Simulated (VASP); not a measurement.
# LiScSe2 (CuAu-ordered zincblende type (invented)) (P-4m2) in VASP: notebook

LiScSe2 (CuAu-ordered zincblende type (invented)) is run at these levels: PBE; tasks: single point, relaxation of cell and atoms.

All numbers are computed with VASP 6.6.1; they aren't measurements. Logs are shortened: lines on timing, memory, paths and dates and some standing lists are left out, and cuts for length are marked.

## 1. The cell of the first run

Symmetry: P-4m2, No. 115, tetragonal system. The conventional cell has a = 4.495 Å, b = 4.495 Å, c = 6.357 Å, α = 90.00°, β = 90.00°, γ = 90.00°. Within 3.6 Å of Li (site symmetry -4m2) lie 4 Se at 2.75 Å. Sc (site symmetry -4m2) has 4 Se at 2.75 Å within 3.6 Å. Se (site symmetry 2mm) has 2 Li at 2.75 Å and 2 Sc at 2.75 Å within 3.6 Å.

## 2. Single point, PBE

INCAR

```
PREC = Accurate
ENCUT = 520
EDIFF = 1E-6
ISMEAR = 0
SIGMA = 0.1
LREAL = False
LASPH = True
NELM = 60
ALGO = Normal
ISIF = 2
LWAVE = False
LCHARG = True
GGA = PE
LELF = True
LVHAR = True
NBANDS = 21
```

KPOINTS

```
Automatic mesh
0
Gamma
  4 4 4
```

POSCAR

```
LiScSe2
1.0
    4.4953000000      0.0000000000      0.0000000000
    0.0000000000      4.4953000000      0.0000000000
    0.0000000000      0.0000000000      6.3573200000
Li Sc Se
1 1 2
Direct
    0.0000000000      0.0000000000      0.0000000000
    0.5000000000      0.5000000000      0.5000000000
    0.0000000000      0.5000000000      0.2500000000
    0.5000000000      0.0000000000      0.7500000000
```

Potentials or basis: VASP PAW PBE potentials, release 64 (Li_sv, Sc_sv, Se).

Run with:

```
$ cat potpaw_PBE.64/Li_sv/POTCAR potpaw_PBE.64/Sc_sv/POTCAR potpaw_PBE.64/Se/POTCAR > POTCAR
$ mpirun -np 1 vasp_std > vasp.out
```

OUTCAR:

```text
PREC = Accurate
   ENCUT = 520
   EDIFF = 1E-6
   ISMEAR = 0
   LREAL = False
   LASPH = True
   NELM = 60
   ISIF = 2
   GGA = PE

 ion  position               nearest neighbor table
   1  0.000  0.000  0.000-
   2  0.500  0.500  0.500-   3 2.75   4 2.75   4 2.75   3 2.75
   3  0.000  0.500  0.250-   2 2.75   2 2.75
   4  0.500  0.000  0.750-   2 2.75   2 2.75

  LATTYP: Found a simple tetragonal cell.
 ALAT       =     4.4953000000
 C/A-ratio  =     1.4142148466

  Lattice vectors:

 A1 = (   4.4953000000,   0.0000000000,   0.0000000000)
 A2 = (   0.0000000000,   4.4953000000,   0.0000000000)
 A3 = (   0.0000000000,   0.0000000000,   6.3573200000)

Analysis of symmetry for initial positions (statically):
=====================================================================
 Subroutine PRICEL returns:
 Original cell was already a primitive cell.

 Routine SETGRP: Setting up the symmetry group for a
 simple tetragonal supercell.

 Subroutine GETGRP returns: Found  8 space group operations
 (whereof  8 operations were pure point group operations)
 out of a pool of 16 trial point group operations.

The static configuration has the point symmetry D_2d.

Analysis of symmetry for dynamics (positions and initial velocities):
=====================================================================
 Subroutine PRICEL returns:
 Original cell was already a primitive cell.

 Routine SETGRP: Setting up the symmetry group for a
 simple tetragonal supercell.

 Subroutine GETGRP returns: Found  8 space group operations
 (whereof  8 operations were pure point group operations)
 out of a pool of 16 trial point group operations.

The dynamic configuration has the point symmetry D_2d.

 Subroutine INISYM returns: Found  8 space group operations
 (whereof  8 operations are pure point group operations),
 and found     1 'primitive' translations

----------------------------------------------------------------------------------------

                                     Primitive cell

  volume of cell :     128.4670
[... 71 lines left out ...]
   dimension x,y,z NGX =    36 NGY =   36 NGZ =   48
   dimension x,y,z NGXF=    72 NGYF=   72 NGZF=   96
   ions per type =               1   1   2
   NGX,Y,Z   is equivalent  to a cutoff of  13.31, 13.31, 12.55 a.u.
   NGXF,Y,Z  is equivalent  to a cutoff of  26.63, 26.63, 25.10 a.u.
 SYSTEM =  unknown system
   PREC   = accura    normal or accurate (medium, high low for compatibility)
   ISTART =      0    job   : 0-new  1-cont  2-samecut
   ICHARG =      2    charge: 1-file 2-atom 10-const
   ISPIN  =      1    spin polarized calculation?
   LNONCOLLINEAR =      F non collinear calculations
   LSORBIT =      F    spin-orbit coupling
   LASPH  =      T    aspherical Exc in radial PAW
   ENCUT  =  520.0 eV  38.22 Ry    6.18 a.u.   8.36  8.36 11.82*2*pi/ulx,y,z
   NELM   =     60;   NELMIN=  2; NELMDL= -5     # of ELM steps
   EDIFF  = 0.1E-05   stopping-criterion for ELM
   LREAL  =      F    real-space projection
[... 7 lines left out ...]
   TEBEG  =    0.0;   TEEND  =   0.0 temperature during run
   PSTRESS=    0.0 pullay stress
   NELECT =      26.0000    total number of electrons
   NUPDOWN=      -1.0000    fix difference up-down
   EMIN   =  10.00;   EMAX   =-10.00  energy-range for DOS
   EFERMI =   0.00;   METHOD = LEGACY
   ISMEAR =     0;   SIGMA  =   0.10  broadening in eV -4-tet -1-fermi 0-gaus
   EFERMI_NEDOS =   21; number of points for ismear=-14 and -15
   IALGO  =     38    algorithm
   IMIX   =      4    mixing-type and parameters
     AMIX     =   0.40;   BMIX     =  1.00
     AMIX_MAG =   1.60;   BMIX_MAG =  1.00
  volume/ion in A,a.u.               =      32.12       216.73
  Fermi-wavevector in a.u.,A,eV,Ry     =   0.961174  1.816356 12.569824  0.923856
  Thomas-Fermi vector in A             =   2.090523
   LORBIT       =      0    0 simple, 1 ext, 2 COOP (PROOUT), +10 PAW based schemes
   GGA     = PE    functional components
   LHFCALC =     F    Hartree Fock is set to
   AEXX    =    0.0000 exact exchange contribution
   IVDW    =     0    specifies the selected vdW correction
   LEPSILON=     F    determine dielectric tensor
   LRPA    =     F    only Hartree local field effects (RPA)
 non-spin polarized calculation
 Gauss-broadening in eV      SIGMA  =   0.10
  energy-cutoff  :      520.00
  volume of cell :      128.47
 maximum number of plane-waves:      3488
 NGX is ok and might be reduce to    36
   NGX = 17   NGY = 17   NGZ = 23

 number of electron      26.0000002 magnetization

 Free energy of the ion-electron system (eV)
  ---------------------------------------------------
  ext. energy  EPLUGINS =         0.00000000
  ---------------------------------------------------
  free energy    TOTEN  =       -20.41386800 eV

  energy without entropy =      -20.41386800  energy(sigma->0) =      -20.41386800

 E-fermi :  -0.0076     XC(G=0):  -7.4486

 val. band max:       -0.4815897012   @ k =   0.0000   0.0000   0.5000
 cond. band min:       1.7758249389   @ k =   0.5000   0.5000   0.0000
 fundamental gap:      2.2574146401
 Fermi energy:        -0.0075784366

 k-point     1 :       0.0000    0.0000    0.0000
  band No.  band energies     occupation
      1     -49.9573      2.00000
      2     -45.2997      2.00000
      3     -28.5708      2.00000
      4     -28.5041      2.00000
      5     -28.5041      2.00000
      6     -11.3504      2.00000
[... 421 lines left out ...]
     20       6.1744      0.00000
     21       7.4040      0.00000

------------------------ aborting loop because EDIFF is reached ----------------------------------------

  FORCE on cell =-STRESS in cart. coord.  units (eV):
  Direction    XX          YY          ZZ          XY          YZ          ZX
  --------------------------------------------------------------------------------------
  -------------------------------------------------------------------------------------
  Total       -4.6353707     -4.6353707     -4.3957350      0.0000000      0.0000000      0.0000000
  in kB      -57.8100861    -57.8100861    -54.8214669      0.0000000      0.0000000      0.0000000
  external PRESSURE =     -56.8138797 kB  Pullay stress =       0.0000000 kB

 VOLUME and BASIS-vectors are now :
 -----------------------------------------------------------------------------
  energy-cutoff  :      520.00
  volume of cell :      128.47
      direct lattice vectors                 reciprocal lattice vectors
     4.495300000  0.000000000  0.000000000     0.222454564  0.000000000  0.000000000
     0.000000000  4.495300000  0.000000000     0.000000000  0.222454564  0.000000000
     0.000000000  0.000000000  6.357320000     0.000000000  0.000000000  0.157298988

 POSITION                                       TOTAL-FORCE (eV/Angst)
 -----------------------------------------------------------------------------------
      0.00000      0.00000      0.00000        -0.000000      0.000000      0.000000
      2.24765      2.24765      3.17866        -0.000000      0.000000      0.000000
      0.00000      2.24765      1.58933        -0.000000      0.000000      0.792684
      2.24765      0.00000      4.76799         0.000000      0.000000     -0.792684
 -----------------------------------------------------------------------------------
    total drift:                                0.000000      0.000000      0.000000

  FREE ENERGIE OF THE ION-ELECTRON SYSTEM (eV)
  ---------------------------------------------------
  free  energy   TOTEN  =       -20.4138680017 eV

  energy  without entropy=      -20.4138680017  energy(sigma->0) =      -20.41386800
```

stdout:

```text
POSCAR found type information on POSCAR LiScSe
 POSCAR found :  3 types and       4 ions
 scaLAPACK will be used
 LDA part: xc-table for (Slater+PW92), standard interpolation
 POSCAR, INCAR and KPOINTS ok, starting setup
 FFT: planning ... GRIDC
 FFT: planning ... GRID_SOFT
 FFT: planning ... GRID
 WAVECAR not read
 entering main loop
```

Wall time 49 s (1 thread of Intel Xeon Platinum 8488C (Sapphire Rapids), shared host); peak memory 0.26 GiB.

What came out:

- Free energy: -20.4139 eV
- Largest force: 0.793 eV/Å
- Band gap on the k mesh: 2.26 eV (least direct gap 2.40 eV)

Forces in eV/Å, atoms in the order of the input:
```
Li   0.000  0.000  0.000
Sc   0.000  0.000  0.000
Se   0.000  0.000  0.793
Se   0.000  0.000 -0.793
```

Levels at points of the mesh, in eV from the valence-band top:
| k point | band 9 | band 10 | band 11 | band 12 | band 13 | band 14 | band 15 | band 16 | band 17 | band 18 |
| --- | --- | --- | --- | --- | --- | --- | --- | --- | --- | --- |
| (0.00, 0.00, 0.00) | -0.93 | -0.93 | -0.50 | -0.10 | -0.10 | 2.49 | 2.60 | 3.12 | 3.21 | 3.92 |
| (0.50, 0.00, 0.00) | -1.26 | -1.10 | -0.82 | -0.67 | -0.08 | 2.53 | 2.86 | 2.91 | 2.95 | 3.47 |
| (0.50, 0.50, 0.00) | -1.54 | -0.87 | -0.59 | -0.59 | -0.34 | 2.26 | 2.26 | 2.67 | 2.82 | 3.00 |
| (0.00, 0.00, 0.50) | -1.23 | -0.99 | -0.99 | 0.00 | 0.00 | 2.40 | 2.60 | 3.33 | 3.73 | 3.73 |
| (0.50, 0.00, 0.50) | -1.62 | -0.83 | -0.70 | -0.18 | -0.05 | 2.52 | 2.77 | 2.95 | 3.43 | 3.60 |
| (0.50, 0.50, 0.50) | -1.29 | -1.28 | -0.76 | -0.68 | -0.68 | 2.27 | 2.27 | 2.69 | 2.79 | 3.05 |

Caveat: the cutoff is under 1.25 times the usual one of these potentials, so pressure, stress and relaxed cells hold a basis-set (Pulay) error. A k mesh can miss the band edges.

## 3. Single point, PBE

This run uses another cell than the first one, of 26.70 Å³/atom.

INCAR

```
SYSTEM = LiScSe2
PREC = Accurate ; ENCUT = 520
EDIFF = 1E-6 ; ISMEAR = 0
SIGMA = 0.01 ; LREAL = .False.
LASPH = .True. ; NELM = 60
ALGO = Normal ; ISIF = 2
LWAVE = .False. ; LCHARG = .True.
GGA = PE ; LELF = .True.
LVHAR = .True. ; NBANDS = 21
```

KPOINTS

```
regular mesh
0
Gamma
  6 6 6
  0 0 0
```

POSCAR

```
LiScSe2
1.0
    4.2094025583      0.0000000000      0.0000000000
    0.0000000000      4.2094025583      0.0000000000
    0.0000000000      0.0000000000      6.0285056641
Li Sc Se
1 1 2
Direct
    0.0000000000      0.0000000000      0.0000000000
    0.5000000000      0.5000000000      0.5000000000
    0.0000000000      0.5000000000      0.2519319851
    0.5000000000      0.0000000000      0.7480680149
```

Potentials or basis: VASP PAW PBE potentials, release 64 (Li_sv, Sc_sv, Se).

Run with:

```
$ cat potpaw_PBE.64/Li_sv/POTCAR potpaw_PBE.64/Sc_sv/POTCAR potpaw_PBE.64/Se/POTCAR > POTCAR
$ mpirun -np 1 vasp_std > vasp.out
```

It took 69 s on 1 thread of Intel Xeon Platinum 8488C (Sapphire Rapids), shared host; peak memory 0.26 GiB.

It converged, with:

```
Free energy            : -20.8664 eV
Largest force          : 0.023 eV/Å
Band gap on the k mesh : 2.41 eV (least direct gap 2.83 eV)
```

Forces on the atoms (eV/Å):
```
Li   0.000  0.000  0.000
Sc   0.000  0.000  0.000
Se   0.000  0.000 -0.023
Se   0.000  0.000  0.023
```

Levels at points of the mesh, in eV from the valence-band top:
```
           k point  band 11  band 12  band 13  band 14  band 15  band 16
(0.00, 0.00, 0.00)    -0.66    -0.17    -0.17     2.98     3.10     3.41
(0.50, 0.00, 0.00)    -0.88    -0.81    -0.16     3.04     3.38     3.43
(0.50, 0.50, 0.00)    -0.71    -0.71    -0.56     2.42     2.42     3.25
(0.00, 0.00, 0.50)    -1.14     0.00     0.00     2.83     3.10     3.90
(0.50, 0.00, 0.50)    -0.85    -0.25    -0.12     3.01     3.28     3.54
(0.50, 0.50, 0.50)    -0.99    -0.84    -0.84     2.55     2.55     3.29
```

Caveat: the cutoff is under 1.25 times the usual one of these potentials, so pressure, stress and relaxed cells hold a basis-set (Pulay) error. A k mesh can miss the band edges.

## 4. Relaxation of cell and atoms, PBE

This run uses another cell than the first one, of 26.68 Å³/atom.

INCAR

```
  PREC = Accurate
  ENCUT = 600
  EDIFF = 1E-7
  ISMEAR = 0
  SIGMA = 0.01
  LREAL = False
  LASPH = True
  NELM = 80
  ALGO = Normal
  ISIF = 3
  LWAVE = False
  LCHARG = False
  GGA = PE
  IBRION = 2
  NSW = 80
  EDIFFG = -0.001
```

KPOINTS

```
regular mesh
0
Gamma
  6 6 6
```

POSCAR

```
LiScSe2
1.0
    4.2081819214      0.0000000000      0.0000000000
    0.0000000000      4.2081819214      0.0000000000
    0.0000000000      0.0000000000      6.0269285163
Li Sc Se
1 1 2
Direct
    0.0000000000      0.0000000000      0.0000000000
    0.5000000000      0.5000000000      0.5000000000
    0.0000000000      0.5000000000      0.2518922572
    0.5000000000      0.0000000000      0.7481077428
```

Run with:

```
$ cat potpaw_PBE.64/Li_sv/POTCAR potpaw_PBE.64/Sc_sv/POTCAR potpaw_PBE.64/Se/POTCAR > POTCAR
$ mpirun -np 1 vasp_std > vasp.out
```

Wall time 4.9 min (1 thread of Intel Xeon Platinum 8488C (Sapphire Rapids), shared host); peak memory 0.31 GiB.

Results (log left out):

```yaml
Free_energy: -20.8662 eV
Relaxed_volume: 26.74 Å³/atom
Relaxed_cell: a = 4.211 Å, b = 4.211 Å, c = 6.032 Å, α = 90.00°, β = 90.00°, γ = 90.00°
Space_group_after_relaxing_to_0.1_Å: P-4m2 (No. 115)
Energy_gained_by_relaxing: 0.0 meV/atom
Ionic_steps: 11
Pressure_after_relaxing: 0.0 GPa
Band_gap_on_the_k_mesh: 2.40 eV (least direct gap 2.82 eV)
```

The path:
```csv
step,energy change (eV),largest force (eV/Å),pressure (GPa),volume (Å³)
1,0.0000,0.0262,0.13,106.73
2,-0.0001,0.0001,-0.03,107.07
3,-0.0001,0.0039,0.00,107.01
4,-0.0001,0.0035,0.00,107.02
5,-0.0001,0.0017,-0.02,107.04
6,-0.0001,0.0030,-0.01,107.03
7,-0.0001,0.0034,0.00,107.00
8,-0.0001,0.0036,0.01,106.98
9,-0.0001,0.0018,0.00,106.98
10,-0.0001,0.0003,0.00,106.97
11,-0.0001,0.0002,0.00,106.97
```

Final structure:
```
CELL_PARAMETERS angstrom
4.21139 0.00000 0.00000
0.00000 4.21139 0.00000
0.00000 0.00000 6.03150
ATOMIC_POSITIONS crystal
Li 0.00000 0.00000 0.00000
Sc 0.50000 0.50000 0.50000
Se 0.00000 0.50000 0.25157
Se 0.50000 0.00000 0.74843
```

Levels at points of the mesh, in eV from the valence-band top:
```csv
k point,band 11,band 12,band 13,band 14,band 15,band 16
"(0.00, 0.00, 0.00)",-0.66,-0.17,-0.17,2.97,3.09,3.40
"(0.50, 0.00, 0.00)",-0.88,-0.81,-0.16,3.04,3.37,3.42
"(0.50, 0.50, 0.00)",-0.71,-0.71,-0.56,2.42,2.42,3.24
"(0.00, 0.00, 0.50)",-1.14,0.00,0.00,2.82,3.09,3.89
"(0.50, 0.00, 0.50)",-0.84,-0.25,-0.12,3.00,3.27,3.54
"(0.50, 0.50, 0.50)",-1.00,-0.84,-0.84,2.54,2.54,3.28
```

Caveat: the cutoff is under 1.25 times the usual one of these potentials, so pressure, stress and relaxed cells hold a basis-set (Pulay) error.

## 5. The runs side by side

```tsv
task	cell	k mesh	cutoff (eV)	smearing	gap on the mesh (eV)	largest force (eV/Å)
single point	a = 4.495, b = 4.495, c = 6.357 Å, 4 atoms, atomic positions A	4 × 4 × 4	520	gaussian 0.1 eV	2.26	0.79
single point	a = 4.209, b = 4.209, c = 6.029 Å, 4 atoms, atomic positions B	6 × 6 × 6	520	gaussian 0.01 eV	2.41	0.02
relaxation of cell and atoms	relaxed from a = 4.208, b = 4.208, c = 6.027 Å, 4 atoms, atomic positions B	6 × 6 × 6	600	gaussian 0.01 eV	2.40	-
```

Alike in all rows: level PBE; potentials or basis VASP PAW PBE potentials, release 64 (Li_sv, Sc_sv, Se); no spin polarisation.

Caveats: the cutoff is under 1.25 times the usual one of these potentials, so pressure, stress and relaxed cells hold a basis-set (Pulay) error.

Absolute energies hang on the potentials; compare differences alone.
